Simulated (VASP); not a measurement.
# CaMoO4 (powellite) with optB86b-vdW: from relaxation to properties, part 2 of 6

What structure and properties does optB86b-vdW give CaMoO4 (powellite), and how near are they to the measured ones? The start is a cell from a database of measured crystal structures.

VASP 6.6.1, plane waves and PAW; the level of theory is named at each step.

So far: Starting point; Relaxing cell and atoms (optB86b-vdW).

## Step 2: Relaxing cell and atoms (optB86b-vdW) (continued)

Level of this step: optB86b-vdW; plane waves and PAW (Ca_sv, Mo_sv, O) (VASP).

Step by step:

```
step  energy less that of the first step (eV)  largest force (eV/Å)  pressure (GPa)  volume (Å³)
   1                                   0.0000                0.6290            2.58       155.92
   2                                   0.1642                1.2515           -7.42       160.69
   3                                  -0.0319                0.0504           -0.50       157.24
   4                                  -0.0319                0.0600           -0.43       157.22
   5                                  -0.0344                0.0406           -0.19       156.57
   6                                  -0.0353                0.0334            0.04       155.98
   7                                  -0.0353                0.0338            0.07       155.88
   8                                  -0.0358                0.0374           -0.07       155.91
   9                                  -0.0361                0.0684           -0.31       155.96
  10                                  -0.0362                0.0653           -0.28       155.94
  11                                  -0.0365                0.0553           -0.25       155.90
  12                                  -0.0369                0.0352           -0.16       155.81
  13                                  -0.0372                0.0057            0.05       155.62
```

```
conventional cell, symmetrised  before   after  change
                         a (Å)   5.224   5.230  +0.1 %
                         b (Å)   5.224   5.230  +0.1 %
                         c (Å)  11.428  11.378  -0.4 %
              volume (Å³/atom)   12.99   12.97  -0.2 %
```

The atoms that moved most (Å, as changes of fractional coordinates times the final cell):

```
atom      dx      dy      dz  length
  O5   0.019   0.001   0.011   0.022
  O9  -0.019  -0.001  -0.011   0.022
  O6  -0.001   0.019   0.011   0.022
 O10   0.001  -0.019  -0.011   0.022
 O11   0.019   0.001  -0.011   0.022
  O7  -0.019  -0.001   0.011   0.022
  O8   0.001  -0.019   0.011   0.022
 O12  -0.001   0.019  -0.011   0.022
```

Final coordinates:

```xyz
12
Lattice="-5.2301 0.0000 0.0000 0.0000 5.2301 0.0000 2.6151 -2.6151 -5.6891" Properties=species:S:1:pos:R:3 pbc="T T T"
Ca   -2.6151    0.0000   -2.8446
Ca    0.0000    0.0000    0.0000
Mo    0.0000    2.6151   -2.8446
Mo   -2.6151    2.6151    0.0000
O     0.7936    3.8888   -1.8730
O    -1.2738    0.7936   -4.7175
O    -0.7936    1.3413   -1.8730
O     1.2738   -0.7936   -4.7175
O    -3.4086    1.3413   -0.9716
O     1.2738    1.8215   -3.8162
O    -1.8215    3.8888   -0.9716
O    -1.2738    3.4086   -3.8162
```

Numbers from this step:

```yaml
electrons: 96
bands: 60
irreducible_k_points: 36
symmetry_operations: 8
free_energy_toten: -73.8161 eV
fermi_energy: 2.747 eV
pressure: 0.04679 GPa
metallic: no
valence_top_at_k: 0, 0, 0
conduction_bottom_at_k: 0, 0, 0
least_direct_gap_at_k: 0, 0, 0
scf_cycles_over_all_ionic_steps: 94
gap_on_the_k_mesh: 3.316 eV
least_direct_gap_on_the_k_mesh: 3.316 eV
```

It ends with a largest force of 0.006 eV/Å and a pressure of 0.05 GPa. The volume lies -0.2 % from that of the database's start, which holds the thermal and zero-point expansion of its experiment.

## Step 3: Density, ELF and potential (optB86b-vdW)

A single point on the relaxed cell gives a clean self-consistent state, with density, ELF and potential written out.

Contents of INCAR:

```
SYSTEM = CaMoO4
PREC = Accurate
ENCUT = 520
EDIFF = 1E-06
NELM = 100
ISMEAR = 0
SIGMA = 0.05
LREAL = .FALSE.
ALGO = Normal
GGA = MK
AGGAC = 0
LUSE_VDW = .TRUE.
PARAM1 = 0.1234
PARAM2 = 1
LASPH = .TRUE.
NBANDS = 60
LORBIT = 11
LWAVE = .FALSE.
LCHARG = .TRUE.
ISIF = 2
LELF = .TRUE.
LVHAR = .TRUE.
```

Contents of POSCAR:

```
CaMoO4
1.0
   -5.2301468654      0.0000000086      0.0000000000
    0.0000000086      5.2301468654      0.0000000000
    2.6150734284     -2.6150734370     -5.6891404778
Ca Mo O
2 2 8
Direct
    0.7500000000      0.2500000000      0.5000000000
    0.0000000000      0.0000000000      0.0000000000
    0.2500000000      0.7500000000      0.5000000000
    0.5000000000      0.5000000000      0.0000000000
    0.0128795633      0.9081508655      0.3292193516
    0.6581508655      0.5663397883      0.8292193516
    0.3163397883      0.4210684861      0.3292193516
    0.1710684861      0.2628795633      0.8292193516
    0.7371204367      0.3418491345      0.1707806484
    0.0918491345      0.6836602117      0.6707806484
    0.4336602117      0.8289315139      0.1707806484
    0.5789315139      0.9871204367      0.6707806484
```

Contents of KPOINTS:

```
Automatic mesh
0
Gamma
6 6 6
0 0 0
```

The projector-augmented-wave data sets are Ca_sv, Mo_sv and O (PBE family, release 64).

Launch:

```
$ mpirun -np 8 vasp_std
```

Log:

```text
[banner, memory and clock lines left out]
running    8 mpi-ranks, on    1 nodes
 distrk:  each k-point on    8 cores,    1 groups
 distr:  one band on    1 cores,    8 groups

 POSCAR found type information on POSCAR CaMoO
 POSCAR found :  3 types and      12 ions
 [... a notice as in an earlier step ...]

 [... a notice as in an earlier step ...]

 [... a notice as in an earlier step ...]

 LDA part: xc-table for (Slater+PW92), standard interpolation
|                                                                             |
|           W    W    AA    RRRRR   N    N  II  N    N   GGGG   !!!           |
|           W    W   A  A   R    R  NN   N  II  NN   N  G    G  !!!           |
|           W    W  A    A  R    R  N N  N  II  N N  N  G       !!!           |
|           W WW W  AAAAAA  RRRRR   N  N N  II  N  N N  G  GGG   !            |
|           WW  WW  A    A  R   R   N   NN  II  N   NN  G    G                |
|           W    W  A    A  R    R  N    N  II  N    N   GGGG   !!!           |
|                                                                             |
|     The number of bands has been changed from the values supplied in        |
|     The orbitals not found in the WAVECAR file will be initialized with     |
|     random numbers, which is usually adequate. For correlated               |
|     calculations, however, you should redo the groundstate calculation.     |
|     I found NBANDS = 60. Now, NBANDS = 64.                                  |
|                                                                             |

 POSCAR, INCAR and KPOINTS ok, starting setup
 FFT: planning ... GRIDC
 FFT: planning ... GRID_SOFT
 FFT: planning ... GRID
 WAVECAR not read
 entering main loop
       N       E                     dE             d eps       ncg     rms          rms(c)
DAV:   1     0.103793409141E+04    0.10379E+04   -0.54021E+04  4608   0.152E+03
DAV:   2    -0.229079868548E+02   -0.10608E+04   -0.10193E+04  5560   0.441E+02
DAV:   3    -0.952797792895E+02   -0.72372E+02   -0.71871E+02  5968   0.121E+02
DAV:   4    -0.974127532591E+02   -0.21330E+01   -0.21273E+01  7344   0.178E+01
DAV:   5    -0.974786904412E+02   -0.65937E-01   -0.65914E-01  6152   0.261E+00    0.857E+01
DAV:   6    -0.765555094718E+02    0.20923E+02   -0.12363E+02  5280   0.542E+01    0.171E+01
DAV:   7    -0.748599934749E+02    0.16955E+01   -0.36017E+01  5328   0.298E+01    0.230E+01
DAV:   8    -0.738079794647E+02    0.10520E+01   -0.26377E+00  5336   0.966E+00    0.342E+00
DAV:   9    -0.738209180761E+02   -0.12939E-01   -0.19120E-01  6000   0.204E+00    0.137E+00
DAV:  10    -0.738165208174E+02    0.43973E-02   -0.43194E-02  5680   0.137E+00    0.469E-01
DAV:  11    -0.738154812028E+02    0.10396E-02   -0.98296E-03  6288   0.490E-01    0.120E-01
DAV:  12    -0.738156530404E+02   -0.17184E-03   -0.86117E-04  6440   0.147E-01    0.782E-02
DAV:  13    -0.738156859637E+02   -0.32923E-04   -0.11804E-04  6120   0.536E-02    0.209E-02
DAV:  14    -0.738156849355E+02    0.10282E-05   -0.19506E-05  5496   0.223E-02    0.155E-02
DAV:  15    -0.738156837998E+02    0.11357E-05   -0.43927E-06  4648   0.110E-02    0.201E-03
DAV:  16    -0.738156839722E+02   -0.17238E-06   -0.79040E-07  3160   0.428E-03
   1 F= -.73815684E+02 E0= -.73815684E+02  d E =-.114812E-23
```

Run time: 2.1 min. Hardware: 8 MPI ranks of AMD EPYC 7R43, shared host; peak memory 2.2 GiB.

From OUTCAR (step 3):

```text
  LATTYP: Found a body centered tetragonal cell.
 ALAT       =     5.2301468654
 C/A-ratio  =     2.1755184411

 Found     36 irreducible k-points:

   k-points           NKPTS =     36   k-points in BZ     NKDIM =     36   number of bands    NBANDS=     64

   dimension x,y,z NGX =    40 NGY =   40 NGZ =   50
   dimension x,y,z NGXF=    80 NGYF=   80 NGZF=  100

   ENCUT  =  520.0 eV  38.22 Ry    6.18 a.u.   9.72  9.72 12.62*2*pi/ulx,y,z

   NELECT =      96.0000    total number of electrons

 E-fermi :   2.7203

 k-point     1 :       0.0000    0.0000    0.0000
  band No.  band energies     occupation
    ...
     44       1.2417      2.00000
     45       1.7192      2.00000
     46       2.0524      2.00000
     47       2.3779      2.00000
     48       2.3779      2.00000
     49       5.6940      0.00000
     50       6.1157      0.00000
     51       6.4125      0.00000
     52       6.4535      0.00000
     53       7.8607      0.00000
    ...

 k-point     2 :       0.1667    0.0000    0.0000
  band No.  band energies     occupation
    ...
     44       1.4483      2.00000
     45       1.6537      2.00000
     46       2.0650      2.00000
     47       2.2826      2.00000
     48       2.2948      2.00000
     49       5.7670      0.00000
     50       6.1480      0.00000
     51       6.3892      0.00000
     52       6.4562      0.00000
     53       7.8372      0.00000
    ...

Total vdW correction in eV:     17.6242663

  Total        0.0353149      0.0353149      0.0726766      0.0000000      0.0000000      0.0000000
  in kB        0.3635746      0.3635746      0.7482220      0.0000003      0.0000000      0.0000000
  external PRESSURE =       0.4917904 kB  Pullay stress =       0.0000000 kB

  energy-cutoff  :      520.00
  volume of cell :      155.62
      direct lattice vectors                 reciprocal lattice vectors
    -5.230146865  0.000000009  0.000000000    -0.191199220  0.000000000 -0.087886738
     0.000000009  5.230146865  0.000000000     0.000000000  0.191199220 -0.087886738
     2.615073428 -2.615073437 -5.689140478     0.000000000  0.000000000 -0.175773476

 POSITION                                       TOTAL-FORCE (eV/Angst)
 -----------------------------------------------------------------------------------
     -2.61507      0.00000     -2.84457        -0.000000     -0.000000      0.000000
      0.00000      0.00000      0.00000        -0.000000     -0.000000      0.000000
      0.00000      2.61507     -2.84457        -0.000000     -0.000000      0.000000
     -2.61507      2.61507      0.00000        -0.000000     -0.000000      0.000000
      0.79357      3.88883     -1.87298         0.002823      0.004948     -0.000517
     -1.27376      0.79357     -4.71755        -0.004948      0.002823     -0.000517
     -0.79357      1.34132     -1.87298        -0.002823     -0.004948     -0.000517
      1.27376     -0.79357     -4.71755         0.004948     -0.002823     -0.000517
     -3.40864      1.34132     -0.97160        -0.002823     -0.004948      0.000517
      1.27376      1.82150     -3.81617         0.004948     -0.002823      0.000517
     -1.82150      3.88883     -0.97160         0.002823      0.004948      0.000517
     -1.27376      3.40864     -3.81617        -0.004948      0.002823      0.000517
 -----------------------------------------------------------------------------------
    total drift:                               -0.000000     -0.000000     -0.000000

  FREE ENERGIE OF THE ION-ELECTRON SYSTEM (eV)
  ---------------------------------------------------
  free  energy   TOTEN  =       -73.8156839722 eV

  energy  without entropy=      -73.8156839722  energy(sigma->0) =      -73.81568397

Total vdW correction in eV:     17.6242030

 total charge
# of ion       s       p       d       tot
------------------------------------------
    1        2.021   5.863   0.218   8.102
    2        2.021   5.863   0.218   8.102
    3        2.449   6.343   3.972  12.764
    4        2.449   6.343   3.972  12.764
    5        1.576   3.453   0.000   5.029
    6        1.576   3.453   0.000   5.029
    7        1.576   3.453   0.000   5.029
    8        1.576   3.453   0.000   5.029
    9        1.576   3.453   0.000   5.029
   10        1.576   3.453   0.000   5.029
   11        1.576   3.453   0.000   5.029
   12        1.576   3.453   0.000   5.029
--------------------------------------------------
tot         21.547  52.037   8.379  81.963

[... 2 parts as in an earlier step ...]

[... 7 further parts left out ...]
```

Numbers from this step:

| Quantity | Value |
| --- | --- |
| SCF cycles | 16 |
| bands | 64 |
| free energy (TOTEN) | -73.8157 eV |
| Fermi energy | 2.720 eV |
| pressure | 0.04918 GPa |

Valence electrons inside each PAW sphere by angular momentum. Sphere charges, by row:

```
atom  s (e)  p (e)  d (e)  tot (e)
 Ca1  2.021  5.863  0.218    8.102
 Ca2  2.021  5.863  0.218    8.102
 Mo3  2.449  6.343  3.972    12.76
 Mo4  2.449  6.343  3.972    12.76
  O5  1.576  3.453      0    5.029
  O6  1.576  3.453      0    5.029
  O7  1.576  3.453      0    5.029
  O8  1.576  3.453      0    5.029
  O9  1.576  3.453      0    5.029
 O10  1.576  3.453      0    5.029
 O11  1.576  3.453      0    5.029
 O12  1.576  3.453      0    5.029
```

Valence density in the ac plane of the conventional cell at fractional y = 0.000, with atoms of Ca and Mo within 0.2 Å of it. It is the smooth field of the valence electrons, not physical close to the nuclei.

Ten even steps from '_' (0.0 e/Å³) to '@' (7.0 e/Å³), each cell a mean:
```
##==____________________::**
..________________________..
____________________________
____________________________
__________..::--..__________
__________--##%%++..________
__________::**##==__________
____________....____________
____________________________
____________________________
==::..________________....--
@@**..__________________==@@
%%++..__________________--##
::..______________________::
____________________________
____________________________
__________..--==::__________
__________==@@@@**..________
__________--##%%++..________
________....::::......______
____________________________
____________________________
--..____________________..::
%%++..__________________--##
```
Columns run along a (5.2 Å), rows up along c (11.4 Å), edges of the conventional cell, whose origin can differ from the input's. Atoms in or near the plane, at fractional coordinates: Ca at (0.00, 0.00), Ca at (0.50, 0.75), Mo at (0.00, 0.50), Mo at (0.50, 0.25).

Electrostatic potential energy in the ac plane of the conventional cell at fractional y = 0.000, with atoms of Ca and Mo within 0.2 Å of it. With pseudopotentials it is smooth inside the atoms' cores, unlike the true potential.

Values in eV, 24 rows by 14 columns, each cell a mean:
```
-30 -22 -10   0   4   6   6   6   6   5   2  -5 -17 -27
-14  -9  -2   3   5   6   6   6   6   5   4   0  -6 -12
  0   1   3   4   5   4   4   4   4   5   5   4   2   1
  5   5   5   5   3   0  -3  -4  -1   2   4   5   5   5
  6   6   5   3  -2 -10 -18 -20 -14  -5   2   4   6   6
  6   6   5   2  -6 -19 -31 -34 -25 -12  -1   4   6   6
  6   6   5   2  -5 -17 -27 -30 -22 -10   0   4   5   6
  6   6   5   4   1  -6 -12 -13  -9  -2   3   5   6   6
  3   4   4   4   4   2   1   0   2   3   4   4   4   3
-10  -5   0   2   3   5   5   5   5   4   3   1  -2  -8
-47 -35 -13   0   3   6   6   6   6   5   2  -5 -26 -44
-58 -54 -29  -2   4   6   6   6   6   5   1 -15 -46 -58
-58 -51 -25  -1   4   6   6   6   6   5   2 -12 -41 -56
-35 -23  -6   2   5   6   6   6   6   5   3  -1 -15 -31
 -2   0   3   4   5   4   3   3   4   5   5   4   1  -1
  4   5   5   5   2  -2  -8 -10  -5   1   4   5   5   5
  6   6   5   3  -5 -26 -44 -47 -35 -13   1   4   6   6
  6   6   5   1 -15 -46 -58 -58 -54 -29  -2   4   6   6
  6   6   5   1 -12 -41 -56 -58 -51 -25  -2   4   6   6
  6   6   4   2  -2 -15 -31 -35 -23  -7   0   3   5   6
  4   4   4   3   2   1  -1  -2   0   2   3   4   4   4
 -4  -1   2   4   5   5   5   4   5   5   4   3   0  -3
-20 -14  -5   2   5   6   6   6   6   5   3  -1 -10 -18
-34 -25 -11  -1   4   5   6   6   6   5   2  -6 -19 -31
```
Columns run along a (5.2 Å; values clipped at the 3rd and 97th percentile), rows up along c (11.4 Å), edges of the conventional cell, whose origin can differ from the input's. Atoms in or near the plane, at fractional coordinates: Ca at (0.00, 0.00), Ca at (0.50, 0.75), Mo at (0.00, 0.50), Mo at (0.50, 0.25).

ELF in the ac plane of the conventional cell at fractional y = 0.000, with atoms of Ca and Mo within 0.2 Å of it. It is the smooth field of the valence electrons, not physical close to the nuclei.

Ten even steps from '0' (0.01) to '9' (0.73), each cell a mean:
```
89700000000399
86101100110047
00000000000000
00100022100110
00101699830110
00004987981000
00003998960000
00111378511110
13565200146641
23799610489852
86588610489657
69534200134388
89410000001289
64210000001135
11110110110111
00001122111000
00011588621000
00113886951100
02564788855640
04897456469961
03798521379851
21244310244312
98300000000169
79710000000498
```
Columns run along a (5.2 Å), rows up along c (11.4 Å), edges of the conventional cell, whose origin can differ from the input's. Atoms in or near the plane, at fractional coordinates: Ca at (0.00, 0.00), Ca at (0.50, 0.75), Mo at (0.00, 0.50), Mo at (0.50, 0.25).

In this run the pressure is 0.05 GPa, small enough to go on.

(Continued in part 3 of 6.)

[Lines on the potential files, build, host, timing and source positions are cut from VASP's logs without a mark.]

[Logs are printed without paths, hosts, clocks, repeated set-up lines and the standing remarks that a program may print on its own settings, such as how far it seeks lower states.]

[Hosts, paths, dates, database ids (printed as entryN), source tags and the programs' standing remarks are cut or masked in the printed files.]

[A measured line is paired with the nearest computed mode of its activity, which favours agreement.]

[In band tables of VASP the shares of atoms and orbitals are scaled to a sum of 1 inside the atoms' spheres.]
